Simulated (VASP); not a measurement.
Consider the following.

```yaml
crystal:
  lattice:
    - [0.00000, 3.24916, 3.24916]
    - [3.24916, 0.00000, 3.24916]
    - [3.24916, 3.24916, 0.00000]
  atoms:
    - { symbol: Na, position: [0.24098, 0.24945, 0.26002] }
    - { symbol: Na, position: [0.74626, 0.74201, 0.75269] }
    - { symbol: S, position: [0.01276, 0.00854, 0.98730] }
```

Calculation: PBE GGA, VASP's PBE PAW potentials (set 64) (plane waves; VASP). Settings: 300 eV cut-off, 5×5×5 Γ-centred mesh, Fermi-Dirac smearing of 0.050 eV, potentials Na_pv S.

At this cut-off the stress carries a Pulay error, which pulls relaxed volumes low.

Task: Which forces act on the atoms, in eV/Å?

Result: 
```tsv
atom	Fx	Fy	Fz
Na1	-0.111	-0.033	0.152
Na2	0.042	0.009	0.171
S3	0.069	0.024	-0.324
```

Task: Give the stress tensor in GPa (positive for a compressed cell).

Result: 
```
 1.08  -0.02  -0.08
-0.02   1.07  -0.19
-0.08  -0.19   0.94
```
The pressure is its mean diagonal, 1.03 GPa.

The structure comes from a computed database's Na2S entry; how it stands against other phases isn't given here. The cell was not relaxed at this level, atoms are displaced from their ideal sites.
